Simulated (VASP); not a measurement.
Computed with PBEsol GGA, VASP's PBE PAW potentials (set 64) (plane waves; VASP).

Gaps are without spin-orbit coupling.

Q: Order these relaxed crystals by band gap, smallest first: BaO, Fm-3m (225); AlN, Fm-3m (225); FeS2, Pa-3 (205); LiCl, Fm-3m (225).

A: FeS2, Pa-3 (205) (0.29 eV), BaO, Fm-3m (225) (1.86 eV), AlN, Fm-3m (225) (4.54 eV), LiCl, Fm-3m (225) (6.37 eV)
